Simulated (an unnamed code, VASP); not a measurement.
# InAs (InAs(110)) in two plane-wave programs, part 2 of 3

One calculation is typed for both programs; each brings its own data sets and cutoff. How far apart do they land?  The structure shown is the end of the VASP relaxation below.

VASP 6.6.1 and the unnamed code.

So far: The starting structure; VASP: relaxation, PBE.

**3. The unnamed code: single point, PBE**

Level of this step: the unnamed code beside VASP: Kohn-Sham DFT, plane waves, PBE (unnamed code).

The unnamed code runs on its default PAW (the set named soft_2) files.

The same cell, functional, mesh and smearing now go to the unnamed code, which takes its cutoff from its data sets.

The input, input.yaml:

```yaml
crystal:
  lattice:
    - [4.39529316, 0.0, 0.0]
    - [0.0, 6.21588319, 0.0]
    - [0.0, 0.0, 33.58117262]
  atoms:
    - { symbol: In, position: [0.0, 0.05590732, 0.25284072] }
    - { symbol: In, position: [0.5, 0.48262028, 0.29986724] }
    - { symbol: In, position: [0.0, 0.99108617, 0.36983916] }
    - { symbol: In, position: [0.5, 0.49165778, 0.4335916] }
    - { symbol: In, position: [0.0, 0.99546286, 0.5] }
    - { symbol: In, position: [0.5, 0.49165778, 0.5664084] }
    - { symbol: In, position: [0.0, 0.99108617, 0.63016084] }
    - { symbol: In, position: [0.5, 0.48262028, 0.70013276] }
    - { symbol: In, position: [0.0, 0.05590732, 0.74715928] }
    - { symbol: As, position: [0.0, 0.7332724, 0.30464191] }
    - { symbol: As, position: [0.5, 0.26486943, 0.23018034] }
    - { symbol: As, position: [0.0, 0.74207641, 0.43492627] }
    - { symbol: As, position: [0.5, 0.24316549, 0.36768045] }
    - { symbol: As, position: [0.0, 0.74207641, 0.56507373] }
    - { symbol: As, position: [0.5, 0.2452266, 0.5] }
    - { symbol: As, position: [0.0, 0.7332724, 0.69535809] }
    - { symbol: As, position: [0.5, 0.24316549, 0.63231955] }
    - { symbol: As, position: [0.5, 0.26486943, 0.76981966] }
hamiltonian:
  xc: pbe
  pseudopotentials: { kind: paw }
kpoints:
  mp_grid: { grid: [6, 4, 1] }
scf:
  occupations: { method: gaussian, width: 0.03 }
  n_extra_bands: 8
efield:
  axis: 3
  dipole_correction: true
  ramp_width: 0.04
output:
  forces: true
  eigenvalues: true
  write_density: true
  write_potential: true
  elf: true
  volumetric_format: npy
```

Command:

```bash
$ dft run input.yaml --threads 8 --pin off --max-ram 18432MiB --backend cpu --events-out ev --progress --plain --runs-dir out
```

Numbers of over 12 decimals in the logs are rounded to 6 here.

The log of the run:

```text
scf.n_extra_bands = 8 over 126 filled bands (N_el = 252.0): the run solves 134 bands
Engine: dft, aarch64-unknown-linux-gnu
Pseudopotentials: kind: paw
Pseudopotential: In, paw, valence charge 13, recommended cutoff 420 eV (normal), In.paw
Pseudopotential: As, paw, valence charge 15, recommended cutoff 420 eV (normal), As.paw
Functional definition: PBE
  parameter kappa = 0.804
  parameter beta = 0.066725
  exchange = pbe_x(kappa = kappa, mu = beta*pi^2/3)
  correlation = pbe_c(beta = beta)
Crystal: 18 atoms, lattice volume = 917.459 Å³
Basis set: ecut = 420 eV, 17943 PW (Γ), exchange–correlation on 60×90×450 points (8 copies of the dense FFT grid, shifted against one another)
Bands: 134, of which v1, the nominal top of the filled ones, is band 126 counted from 1 (125 counted from 0)
Symmetry: 2 space group operations
k-points: 12 of 24 (time reversal used)
Non-local potential: In, projectors of the file, l = 0: 2, l = 1: 2, l = 2: 2, l = 3: 2
Non-local potential: As, projectors of the file, l = 0: 2, l = 1: 2, l = 2: 3, l = 3: 1
PAW form: soft (Blöchl's): semilocal exchange-correlation on the pseudo side does not see the compensation charge
PAW one-centre angular grid: In, 590 points (default); XC on 64 Gauss nodes
PAW one-centre angular grid: As, 590 points (default); XC on 64 Gauss nodes
Initial density: superposition of atomic densities (neutral atoms: chi_scale 0, normalization atom), corrected by the library's trained network
Initial wavefunctions: pseudopotential atomic-orbital guess
Functional: x = pbe(κ = 0.804, μ = 0.219515), c = pbe(β = 0.066725)
SCF iter   1: F=—  HF=-94088.661931 eV  |F-HF|=—  |Δ(HF+E_count)|=         —  Δρ=1.75e-3  dr2=6.66e-2  ethr=1.77e-3  p=0.000 e·Å  D=1.28e-13 V/Å  ΔV_dip=-0.00 eV  dr2_dipole=9.64e-8  V_vac-E_F(+/−)=4.70/4.70 eV  ⟨swp⟩=6.7  Hψ=6493  notcnv=0  defer=1
efield: sawtooth ramp at fractional position 0.9800 (placed from the atoms, in the widest stretch of the axis that holds none; the zero of the levels goes with the place), width 0.0400; the density the first Hamiltonian is built on has a dipole p = 0.000 e·Å; the dipole correction subtracts the counter field D = 1.28e-13 V/Å, which shifts the + side's vacuum level by -0.00 eV against the − side's; the planar-averaged density in the ramp window peaks in size at 3.5e-6 e/Å³
preconditioner: auto → Resta (q_TF=auto, 2.200 Å⁻¹)  ε∞=2.7  [insulator: Δε(μ)=0.192 eV  Ē_g=11.854 eV  σ=0.030 eV  W_gap=1.00  n_scr=176 (ndim 8)  ℏωp=15.6 eV  f_vac=0.421  D(μ)=0.00/eV (n_scr^D=0)  ε∞_Penn≈2.7  vacuum switching on, ρ_ref=1.0e-2 e/Å³]
SCF iter   2: F=—  HF=-94088.639776 eV  |F-HF|=—  |Δ(HF+E_count)|=   2.22e-2  Δρ=8.33e-4  dr2=3.23e-2  ethr=2.64e-5  p=-0.000 e·Å  D=-3.92e-5 V/Å  ΔV_dip=0.00 eV  dr2_dipole=9.37e-7  V_vac-E_F(+/−)=4.80/4.80 eV  ⟨swp⟩=2.2  Hψ=3059  notcnv=0  defer=28
SCF iter   3: F=—  HF=-94088.639438 eV  |F-HF|=—  |Δ(HF+E_count)|=   3.38e-4  Δρ=5.43e-4  dr2=2.42e-2  ethr=1.28e-5  p=0.000 e·Å  D=6.87e-5 V/Å  ΔV_dip=-0.00 eV  dr2_dipole=3.29e-6  V_vac-E_F(+/−)=4.66/4.67 eV  ⟨swp⟩=2.1  Hψ=1900  notcnv=0  defer=28
SCF iter   4: F=—  HF=-94088.637984 eV  |F-HF|=—  |Δ(HF+E_count)|=   1.45e-3  Δρ=2.04e-4  dr2=8.31e-4  ethr=9.60e-6  p=-0.000 e·Å  D=-7.20e-5 V/Å  ΔV_dip=0.00 eV  dr2_dipole=3.58e-6  V_vac-E_F(+/−)=4.72/4.72 eV  ⟨swp⟩=2.1  Hψ=1849  notcnv=0  defer=28
SCF iter   5: F=—  HF=-94088.638333 eV  |F-HF|=—  |Δ(HF+E_count)|=   3.50e-4  Δρ=9.85e-5  dr2=1.68e-4  ethr=3.30e-7  p=0.001 e·Å  D=2.20e-4 V/Å  ΔV_dip=-0.01 eV  dr2_dipole=3.41e-5  V_vac-E_F(+/−)=4.71/4.72 eV  ⟨swp⟩=2.0  Hψ=2045  notcnv=0  defer=25
SCF iter   6: F=—  HF=-94088.638492 eV  |F-HF|=—  |Δ(HF+E_count)|=   1.59e-4  Δρ=5.35e-5  dr2=4.83e-4  ethr=6.67e-8  p=-0.004 e·Å  D=-8.49e-4 V/Å  ΔV_dip=0.03 eV  dr2_dipole=5.01e-4  V_vac-E_F(+/−)=4.72/4.69 eV  ⟨swp⟩=2.0  Hψ=1988  notcnv=0  defer=25  recentre
SCF iter   7: F=—  HF=-94088.638457 eV  |F-HF|=—  |Δ(HF+E_count)|=   3.53e-5  Δρ=2.46e-5  dr2=2.81e-5  ethr=6.67e-8  p=0.001 e·Å  D=1.75e-4 V/Å  ΔV_dip=-0.01 eV  dr2_dipole=2.09e-5  V_vac-E_F(+/−)=4.71/4.71 eV  ⟨swp⟩=2.0  Hψ=1832  notcnv=0  defer=25
SCF iter   8: F=—  HF=-94088.638328 eV  |F-HF|=—  |Δ(HF+E_count)|=   1.29e-4  Δρ=1.41e-5  dr2=2.18e-6  ethr=1.11e-8  p=-0.000 e·Å  D=-7.96e-6 V/Å  ΔV_dip=0.00 eV  dr2_dipole=3.89e-8  V_vac-E_F(+/−)=4.71/4.71 eV  ⟨swp⟩=2.0  Hψ=1884  notcnv=0  defer=25
SCF iter   9: F=—  HF=-94088.638331 eV  |F-HF|=—  |Δ(HF+E_count)|=   2.95e-6  Δρ=4.99e-6  dr2=2.75e-7  ethr=8.64e-10  p=0.000 e·Å  D=1.04e-6 V/Å  ΔV_dip=-0.00 eV  dr2_dipole=3.95e-10  V_vac-E_F(+/−)=4.71/4.71 eV  ⟨swp⟩=2.0  Hψ=2106  notcnv=0  defer=25
SCF iter  10: F=-94088.638331 eV  HF=-94088.638331 eV  |F-HF|=8.95e-9  |Δ(HF+E_count)|=   5.11e-7  Δρ=1.14e-6  dr2=2.10e-8  ethr=3.97e-11  p=-0.000 e·Å  D=-1.37e-6 V/Å  ΔV_dip=0.00 eV  dr2_dipole=3.21e-10  V_vac-E_F(+/−)=4.71/4.71 eV  ⟨swp⟩=15.3  Hψ=12595  notcnv=0
SCF 1 converged in 10 iterations: F = -94088.638331 eV  dr2 = 2.10e-8
  greatest PAW one-centre occupation: 0.999 electrons in one spin orbital (limit 2), on the As atom at site 17 (counted from 0), in its partial waves of l = 2
WARN: The output density's exchange-correlation potential varies sharply where the density is thin. Do not read a vacuum level from v_tot or v_xc, or from such a field of the output density. On a cell that repeats whose density bears no net charge and no dipole along the vacuum's axis use v_es (v_loc + v_h of the components); under efield.dipole_correction with no amplitude use v_es + v_field, which holds any externa [...]
SCF converged after 10 iterations
Free energy (F): -94088.638331 eV
Harris-Foulkes:  -94088.638331 eV  (|F-HF|=8.95e-9)
Internal energy: -94088.638331 eV  (E = F + TS)
E sigma→0 (E₀):  -94088.638331 eV
Fermi energy:    2.141236 eV
Dipole field:    D = 0.000010 V/Å  (p = 0.000050 e·Å, saw-weighted, corrected)
Work function:   Φ+ = 4.7082 eV   Φ− = 4.7085 eV
Levels:          The Fermi level and band energies are counted from a zero that moves with the ramp; work functions are not
--- Per-component energies (eV) ---
  E_band       = -4227.061276
  E_kinetic    = 3099.650669
  E_local      = -233242.688039  (includes V_loc(G=0)·N_el)
  E_nonlocal   = -2732.264870
  E_hartree    = 115442.827989
  E_xc         = -2641.980884
  E_vxc        = -1594.904400  (∫ρ·V_xc dr)
  E_paw        = -53911.150056  (= ΣΔE_a)
  E_vpaw       = -642.508243  (= ΣTr[D̂ρ^β])
  E_aug_tail   = 0.000306  (compensation charges beyond the density's cutoff)
  E_efield     = 0.000000  (sawtooth field / dipole correction)
  E_vefield    = 0.000000  (∫n·V_field dr)
  E_ewald      = 79896.966553
  E_smearing   = -0.000000  (= −TS)
  E_closure    = -0.000000  (closes the sum)
  Σ components = -94088.638331   (vs F -94088.638331, Δ=0.00e0)
--- Forces (eV/Å), atoms counted from 1 ---
  atom   1  In     0.00000000     0.02227927     0.00693439
  atom   2  In     0.00000000     0.01969984     0.00001929
  atom   3  In     0.00000000     0.00351233     0.00700731
  atom   4  In     0.00000000    -0.00992290     0.01954274
  atom   5  In     0.00000000    -0.01314414    -0.00001398
  atom   6  In     0.00000000    -0.00993891    -0.01956109
  atom   7  In     0.00000000     0.00349484    -0.00700431
  atom   8  In     0.00000000     0.01969055    -0.00000341
  atom   9  In     0.00000000     0.02229608    -0.00693093
  atom  10  As     0.00000000     0.02417176    -0.00287847
  atom  11  As     0.00000000    -0.01948595     0.09631872
  atom  12  As     0.00000000    -0.02054053     0.00333921
  atom  13  As     0.00000000    -0.01291146     0.02916483
  atom  14  As     0.00000000    -0.02053630    -0.00331738
  atom  15  As     0.00000000    -0.00044909     0.00001714
  atom  16  As     0.00000000     0.02417236     0.00285156
  atom  17  As     0.00000000    -0.01290530    -0.02917436
  atom  18  As     0.00000000    -0.01948112    -0.09633114
  max |Σ_I F_I| component: 1.99e-5 eV/Å
--- Band table (eV; the first three rows and the last of 12) ---
  k-point 0: bands = [... 122 lower, 1.7851, 1.8174, 1.9363, 2.0227, 2.2597, 3.0010, 3.4663, 3.7311, ... 4 higher]
  k-point 1: bands = [... 122 lower, 1.5871, 1.5959, 1.6203, 1.6493, 3.1192, 3.1332, 3.3185, 3.3876, ... 4 higher]
  k-point 2: bands = [... 122 lower, 1.1761, 1.2100, 1.2881, 1.3131, 2.9033, 3.0020, 3.2436, 3.3576, ... 4 higher]
  k-point 11: bands = [... 122 lower, 0.9844, 1.0670, 1.3113, 1.3541, 2.8545, 3.2934, 3.3863, 4.1791, ... 4 higher]
```

Elapsed: 59 s, on 8 threads of Arm Neoverse N1, shared host; peak memory 4.7 GiB; 7.7 min of CPU time.

In the SCF lines HF is the Harris–Foulkes energy and dr2 the Hartree energy of the density residual, in eV; the loop may stop once dr2 is under the threshold and the program's other checks hold. Hψ counts applications of the Hamiltonian.

**4. Side by side**

Known differences besides the PAW data sets themselves: the data sets hold 252 valence electrons in the unnamed code (default PAW (the set named soft_2) files) and 72 in VASP; the cutoff is 420 eV in the unnamed code and 320 eV in VASP (PREC = Normal, projectors in real space); VASP leaves aspherical gradient terms in its spheres out (LASPH is not set), the unnamed code keeps them. Total energies have different zeros and are not compared.

Both answers:

| quantity | unnamed code | VASP | difference |
| --- | --- | --- | --- |
| gap on the k mesh (eV) | 0.237 | 0.258 | -0.021 |

At this near-relaxed geometry the largest component of a force difference is 73 meV/Å.

**5. Further runs**

The difference is large enough to ask for its cause, so further runs change the set-up of one program at a time, as the table lists.

| run | r.m.s. force difference (meV/Å) |
| --- | --- |
| as above | 17 |
| unnamed code's larger PAW set (cutoff 620 eV) | 16 |

The further unnamed-code run took 2.8 min on 8 threads of Arm Neoverse N1, shared host.

**6. VASP: band structure, PBE**

Levels along a path test the potential and the projectors away from the mesh points.

The input, INCAR:

```
SYSTEM = InAs
PREC = Normal
ENCUT = 320
EDIFF = 1E-06
NELM = 120
ISMEAR = 0
SIGMA = 0.03
LREAL = Auto
ALGO = Fast
GGA = PE
NBANDS = 54
LORBIT = 11
LWAVE = .FALSE.
LCHARG = .TRUE.
KPAR = 2
IDIPOL = 3
LDIPOL = .TRUE.
DIPOL = 0.5 0.5 0.5
LVHAR = .TRUE.
LVACPOTAV = .TRUE.
NEDOS = 1500
```

The input, POSCAR:

```
InAs
1.0
    4.3952931561      0.0000000000      0.0000000000
    0.0000000000      6.2158831920      0.0000000000
    0.0000000000      0.0000000000     33.5811726245
In As
9 9
Direct
    0.0000000000      0.0559073169      0.2528407223
    0.5000000000      0.4826202759      0.2998672379
    0.0000000000      0.9910861688      0.3698391603
    0.5000000000      0.4916577817      0.4335916011
    0.0000000000      0.9954628566      0.5000000000
    0.5000000000      0.4916577817      0.5664083989
    0.0000000000      0.9910861688      0.6301608397
    0.5000000000      0.4826202759      0.7001327621
    0.0000000000      0.0559073169      0.7471592777
    0.0000000000      0.7332723952      0.3046419051
    0.5000000000      0.2648694324      0.2301803358
    0.0000000000      0.7420764103      0.4349262731
    0.5000000000      0.2431654888      0.3676804455
    0.0000000000      0.7420764103      0.5650737269
    0.5000000000      0.2452266032      0.5000000000
    0.0000000000      0.7332723952      0.6953580949
    0.5000000000      0.2431654888      0.6323195545
    0.5000000000      0.2648694324      0.7698196642
```

The input, KPOINTS:

```
Automatic mesh
0
Gamma
6 4 1
0 0 0
```

The input, KPOINTS_OPT:

```
Line mode
14
Line-mode
Reciprocal
  0.00000000   0.00000000   0.00000000 GAMMA
  0.50000000   0.00000000   0.00000000 X

  0.50000000   0.00000000   0.00000000 X
  0.50000000   0.50000000   0.00000000 S

  0.50000000   0.50000000   0.00000000 S
  0.00000000   0.50000000   0.00000000 Y

  0.00000000   0.50000000   0.00000000 Y
  0.00000000   0.00000000   0.00000000 GAMMA

  0.00000000   0.00000000   0.00000000 GAMMA
  0.50000000   0.50000000   0.00000000 S
```

Potentials, in the order of the species: In and As (PBE family, release 64).

Command:

```bash
$ mpirun -np 4 vasp_std
```

The log of the run:

```text
[banner, memory and clock lines left out]
running    4 mpi-ranks, on    1 nodes
[...]
LDA part: xc-table for (Slater+PW92), standard interpolation
 POSCAR, INCAR and KPOINTS ok, starting setup
[...]
entering main loop
       N       E                     dE             d eps       ncg     rms          rms(c)
DAV:   1     0.304721127448E+03    0.30472E+03   -0.17206E+04  1304   0.662E+02
DAV:   2    -0.304282844821E+02   -0.33515E+03   -0.32422E+03  1726   0.140E+02
DAV:   3    -0.687580080255E+02   -0.38330E+02   -0.37877E+02  1592   0.498E+01
DAV:   4    -0.703726456650E+02   -0.16146E+01   -0.16093E+01  1656   0.117E+01
[...]
RMM:  23    -0.677199205357E+02   -0.30344E-05   -0.89693E-08   617   0.731E-04    0.504E-04
RMM:  24    -0.677199218483E+02   -0.13126E-05   -0.56169E-08   571   0.680E-04    0.205E-04
RMM:  25    -0.677199220356E+02   -0.18738E-06   -0.14062E-08   432   0.619E-04
|                                                                             |
[...]
|     workfunction values.                                                    |
|                                                                             |

   1 F= -.67719922E+02 E0= -.67719922E+02  d E =-.126582E-10
 Start KPOINTS_OPT (optional k-point list driver)
k-point batch [1-12\70]
       N       E                     dE             ncg
DAV:   1     0.161008919171E+03   -0.60802E+04     1296
DAV:   2    -0.375990772960E+04   -0.39209E+04     1708
DAV:   3    -0.422007174216E+04   -0.46016E+03     1576
DAV:   4    -0.423929053974E+04   -0.19219E+02     1650
[...]
DAV:   8    -0.423998415520E+04   -0.46175E-04     1714
DAV:   9    -0.423998415762E+04   -0.24262E-05     1392
DAV:  10    -0.423998415778E+04   -0.16154E-06     1056
[...]
k-point batch [61-70\70]
       N       E                     dE             ncg
DAV:   1     0.213917149246E+03   -0.10868E+05     1080
DAV:   2    -0.299300884436E+04   -0.32069E+04     1450
DAV:   3    -0.334740083992E+04   -0.35439E+03     1320
DAV:   4    -0.336143274447E+04   -0.14032E+02     1424
[...]
DAV:   8    -0.336191070203E+04   -0.52953E-04     1424
DAV:   9    -0.336191070502E+04   -0.29911E-05     1280
DAV:  10    -0.336191070520E+04   -0.17542E-06      936
```

(Part 2 of 3 ends here.)

[Lines on the potential files, build, host, timing and source positions are cut from VASP's logs without a mark.]

[Logs are printed without paths, hosts, clocks, repeated set-up lines and the standing remarks that a program may print on its own settings, such as how far it seeks lower states.]

[Hosts, paths, dates, database ids (printed as entryN), source tags and the programs' standing remarks are cut or masked in the printed files.]
